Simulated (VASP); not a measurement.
Level of theory: PBE GGA with D4 dispersion, VASP's PBE PAW potentials (set 64) (plane waves; VASP).

The input files of a VASP run:

POSCAR:
```
Y
1
    1.8114054476    -3.1374465383     0.0000000000
    1.8114054476     3.1374465383    -0.0000000000
    0.0000000000     0.0000000000     5.5877279690
Y
2
Direct
  0.3333330000   0.6666670000   0.2500000000
  0.6666670000   0.3333330000   0.7500000000
```

### KPOINTS
```
k-points along high-symmetry lines
10
Line-mode
Reciprocal
  0.000000   0.000000   0.000000 ! GAMMA
 -0.000000   0.500000   0.000000 ! M

 -0.000000   0.500000   0.000000 ! M
 -0.333333   0.666667   0.000000 ! K

 -0.333333   0.666667   0.000000 ! K
  0.000000   0.000000   0.000000 ! GAMMA

  0.000000   0.000000   0.000000 ! GAMMA
  0.000000   0.000000   0.500000 ! A

  0.000000   0.000000   0.500000 ! A
 -0.000000   0.500000   0.500000 ! L

 -0.000000   0.500000   0.500000 ! L
 -0.333333   0.666667   0.500000 ! H

 -0.333333   0.666667   0.500000 ! H
  0.000000   0.000000   0.500000 ! A

 -0.000000   0.500000   0.500000 ! L
 -0.000000   0.500000   0.000000 ! M

 -0.333333   0.666667   0.500000 ! H
 -0.333333   0.666667   0.000000 ! K
```

### INCAR
```
SYSTEM = Y
PREC = Accurate; ENCUT = 520; LREAL = F
LASPH = T; ICHARG = 11
EDIFF = 1E-7; NELM = 100; ALGO = Normal
LMAXMIX = 4
ISMEAR = 0; SIGMA = 0.05
GGA = PE; IVDW = 13
LWAVE = F; LCHARG = F; LORBIT = 11
```

POTCAR, in this order: Y_sv (PBE.64 set). Program: vasp_std. Read from the step before: CHGCAR.

What VASP printed:

File OSZICAR:
```
       N       E                     dE             d eps       ncg     rms          rms(c)
DAV:   1     0.913269535939E+02    0.91327E+02   -0.11924E+04  2700   0.140E+03
DAV:   2    -0.496562724906E+01   -0.96293E+02   -0.95213E+02  3274   0.291E+02
DAV:   3    -0.129505232343E+02   -0.79849E+01   -0.78557E+01  5161   0.498E+01
DAV:   4    -0.131264098631E+02   -0.17589E+00   -0.17580E+00  3051   0.840E+00
DAV:   5    -0.131316011160E+02   -0.51913E-02   -0.51906E-02  4070   0.105E+00
DAV:   6    -0.131316669168E+02   -0.65801E-04   -0.65800E-04  3317   0.116E-01
DAV:   7    -0.131316690850E+02   -0.21682E-05   -0.21686E-05  4249   0.172E-02
DAV:   8    -0.131316691511E+02   -0.66108E-07   -0.65672E-07  2828   0.234E-03
   1 F= -.13628468E+02 E0= -.13625874E+02  d E =-.518828E-02
```

File OUTCAR:
```
 val. band max:        3.1996850023   @ k =  -0.2593   0.6296   0.5000

 cond. band min:       3.2527658932   @ k =   0.0000   0.3333   0.0000



 k-point     1 :       0.0000    0.0000    0.0000
  band No.  band energies     occupation
      1     -39.4468      2.00000
      2     -39.3564      2.00000
      3     -19.7742      2.00000
      4     -19.2448      2.00000
      5     -19.2448      2.00000
      6     -19.1371      2.00000
      7     -19.1371      2.00000
      8     -19.0865      2.00000
      9      -1.5737      2.00000
     10       1.2776      2.00000
     11       4.2717      0.00000
     12       4.9131      0.00000
     13       4.9131      0.00000
     14       5.3788      0.00000
     15       5.5789      0.00000

 k-point     2 :       0.0000    0.0556    0.0000
  band No.  band energies     occupation
      1     -39.4450      2.00000
      2     -39.3559      2.00000
      3     -19.7680      2.00000
      4     -19.2567      2.00000
      5     -19.2491      2.00000
      6     -19.1498      2.00000
      7     -19.1384      2.00000
      8     -19.0896      2.00000
      9      -1.5059      2.00000
     10       1.3402      2.00000
     11       4.1906      0.00000
     12       4.7242      0.00000
     13       4.9757      0.00000
     14       5.4980      0.00000
     15       5.5324      0.00000

 k-point     3 :       0.0000    0.1111    0.0000
  band No.  band energies     occupation
      1     -39.4400      2.00000
      2     -39.3545      2.00000
      3     -19.7498      2.00000
      4     -19.2911      2.00000
      5     -19.2611      2.00000
      6     -19.1859      2.00000
      7     -19.1425      2.00000
      8     -19.0990      2.00000
      9      -1.3069      2.00000
     10       1.5194      2.00000
     11       3.9684      0.00000
     12       4.3709      0.00000
     13       5.1623      0.00000
     14       5.3021      0.00000
     15       5.6322      0.00000

...
```

The density is held fixed in this step, so its total energy and stress have no physical meaning. Y is a metal: the printed valence and conduction band edges only sort states by their filling at the k-points of this path, and the difference between them is no band gap.

The compound is Y in the hcp structure. It was relaxed first.
